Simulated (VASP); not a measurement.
Computed with PBEsol GGA, VASP's PBE PAW potentials (set 64) (plane waves; VASP 6.6.1).

VASP ran on this input.

INCAR:
```
# general
SYSTEM =MoSe2
PREC   =Accurate
ENCUT  =400
LREAL  =.False.
LASPH  =.True.
NBANDS =93

# electronic loop
EDIFF  =1E-7
NELM   =100
ALGO   =Normal
LMAXMIX=4

# smearing
ISMEAR =0
SIGMA  =0.01

# functional
GGA    =PS

# output
LWAVE  =.False.
LCHARG =.False.
NEDOS  =1001

# other
LOPTICS=.True.
CSHIFT =0.1
```

### KPOINTS
```
Automatic
0
G
  14 14 2
0 0 0
```

POSCAR:
```
MoSe2
1
    3.2671290302    -0.0000000000    -0.0000000000
   -1.6335645151     2.8294164260     0.0000000000
    0.0000000000     0.0000000000    22.0122403051
Mo Se
2 4
Direct
  0.6666670000   0.3333330000   0.1472527829
  0.3333330000   0.6666670000   0.8527472171
  0.3333330000   0.6666670000   0.2229046134
  0.6666670000   0.3333330000   0.7770953866
  0.6666670000   0.3333330000   0.9285425705
  0.3333330000   0.6666670000   0.0714574295
```

POTCAR, in this order: Mo_sv Se (PBE.64 set). Program: vasp_std.

Output of the run:

**OSZICAR**
```
       N       E                     dE             d eps       ncg     rms          rms(c)
DAV:   1     0.379704642747E+03    0.37970E+03   -0.20644E+04  9608   0.396E+02
DAV:   2    -0.297592086797E+02   -0.40946E+03   -0.39264E+03 10744   0.154E+02
DAV:   3    -0.451942495677E+02   -0.15435E+02   -0.15149E+02 10696   0.283E+01
DAV:   4    -0.453561361830E+02   -0.16189E+00   -0.16184E+00 10440   0.290E+00
DAV:   5    -0.453580823157E+02   -0.19461E-02   -0.19461E-02 10536   0.312E-01    0.274E+01
DAV:   6    -0.439814831009E+02    0.13766E+01   -0.26243E+00  9867   0.687E+00    0.787E+00
DAV:   7    -0.437734934277E+02    0.20799E+00   -0.24231E+00  9400   0.496E+00    0.794E+00
DAV:   8    -0.432257165385E+02    0.54778E+00   -0.41171E-01  9889   0.266E+00    0.101E+00
DAV:   9    -0.432195842570E+02    0.61323E-02   -0.49994E-02 10616   0.488E-01    0.778E-01
DAV:  10    -0.432187386047E+02    0.84565E-03   -0.17428E-03  9976   0.149E-01    0.204E-01
DAV:  11    -0.432182716389E+02    0.46697E-03   -0.38470E-04 10240   0.459E-02    0.616E-02
DAV:  12    -0.432180093427E+02    0.26230E-03   -0.67213E-05 10120   0.305E-02    0.307E-02
DAV:  13    -0.432178965330E+02    0.11281E-03   -0.17799E-05 10048   0.112E-02    0.365E-02
DAV:  14    -0.432180047423E+02   -0.10821E-03   -0.13748E-05  9734   0.122E-02    0.131E-02
DAV:  15    -0.432181868326E+02   -0.18209E-03   -0.79510E-06  9697   0.712E-03    0.132E-02
DAV:  16    -0.432183197642E+02   -0.13293E-03   -0.10710E-06 10002   0.294E-03    0.366E-03
DAV:  17    -0.432184282535E+02   -0.10849E-03   -0.10094E-06 10150   0.230E-03    0.620E-03
DAV:  18    -0.432184618197E+02   -0.33566E-04   -0.21581E-07  9737   0.115E-03    0.612E-03
DAV:  19    -0.432184726182E+02   -0.10799E-04   -0.62464E-08  9227   0.693E-04    0.178E-03
DAV:  20    -0.432184745667E+02   -0.19484E-05   -0.10075E-08  8968   0.254E-04    0.383E-04
DAV:  21    -0.432184749787E+02   -0.41201E-06   -0.20472E-09  8662   0.135E-04    0.221E-04
DAV:  22    -0.432184750370E+02   -0.58367E-07   -0.26958E-10  8784   0.511E-05
   1 F= -.43218475E+02 E0= -.43218475E+02  d E =-.271663E-45
 imaginary and real dielectric function
```

### OUTCAR
```
------------------------ aborting loop because EDIFF is reached ----------------------------------------
  FORCE on cell =-STRESS in cart. coord.  units (eV):
  Direction    XX          YY          ZZ          XY          YZ          ZX
  --------------------------------------------------------------------------------------
  Total       -0.0028189     -0.0028189     -0.0923810     -0.0000000      0.0000000     -0.0000000
  in kB       -0.0221950     -0.0221950     -0.7273877     -0.0000000      0.0000000     -0.0000000
  external PRESSURE =      -0.2572593 kB  Pullay stress =       0.0000000 kB
  volume of cell :      203.48
      direct lattice vectors                 reciprocal lattice vectors
     3.267129030  0.000000000  0.000000000     0.306079127  0.176714886  0.000000000
    -1.633564515  2.829416426  0.000000000     0.000000000  0.353429771  0.000000000
     0.000000000  0.000000000 22.012240305     0.000000000  0.000000000  0.045429270
  FREE ENERGIE OF THE ION-ELECTRON SYSTEM (eV)
  ---------------------------------------------------
  free  energy   TOTEN  =       -43.2184750370 eV

  energy  without entropy=      -43.2184750370  energy(sigma->0) =      -43.21847504

 plasma frequency squared (from intraband transitions) (eV^2)
  --------------------------------------------------------------------------------------
       0.000       0.000       0.000
      -0.000       0.000       0.000
      -0.000       0.000       0.000

 plasma frequency squared (from interband transitions, int dw w eps(2)(w)) (eV^2)
  --------------------------------------------------------------------------------------
     294.581       0.000      -0.000      -0.000       0.000       0.000
      -0.000       0.000     294.581       0.000       0.000       0.000
       0.000      -0.000       0.000      -0.000     297.508       0.000
```
(Selected blocks of OUTCAR.)

### OUTCAR
```
 val. band max:        1.5443021150   @ k =   0.0000   0.0000   0.5000

 cond. band min:       2.7570591110   @ k =   0.2143   0.1429   0.0000


 Fermi energy:         1.6414836473

 k-point     1 :       0.0000    0.0000    0.0000
  band No.  band energies     occupation
      1     -59.3180      2.00000
      2     -59.3180      2.00000
      3     -33.5355      2.00000
      4     -33.5354      2.00000
      5     -33.3172      2.00000
      6     -33.3172      2.00000
      7     -33.3171      2.00000
      8     -33.3171      2.00000
      9     -13.0981      2.00000
     10     -12.9484      2.00000
     11     -12.0745      2.00000
     12     -11.8615      2.00000
     13      -4.5407      2.00000
     14      -3.9620      2.00000
     15      -1.1812      2.00000
     16      -0.7771      2.00000
     17      -0.7771      2.00000
     18      -0.7698      2.00000
     19      -0.7697      2.00000
     20      -0.0111      2.00000
     21       0.2416      2.00000
     22       0.2416      2.00000
     23       0.2641      2.00000
     24       0.2641      2.00000
     25       0.8392      2.00000
     26       1.5443      2.00000
     27       4.3221      0.00000
     28       4.3222      0.00000
     29       4.3637      0.00000
     30       4.3638      0.00000
     31       4.5624      0.00000
     32       4.5624      0.00000
     33       4.6536      0.00000
     34       4.6537      0.00000
     35       6.1448      0.00000
     36       6.4929      0.00000
     37       7.1883      0.00000
     38       7.5908      0.00000
     39       8.3005      0.00000
     40       9.8246      0.00000
     41      10.0582      0.00000
     42      10.0808      0.00000
     43      10.5774      0.00000
     44      12.2061      0.00000
     45      12.2062      0.00000
     46      12.4597      0.00000
     47      12.4597      0.00000
     48      12.4668      0.00000
     49      13.1728      0.00000
     50      13.9445      0.00000
     51      14.1415      0.00000
...
```

The cell holds a wide vacuum, so values per volume refer to the whole cell. The dielectric response may not be converged in the k-mesh; for small gaps it tends to come out too large.

The cell is a sheet with vacuum, built from a database entry that may be metastable or hypothetical.
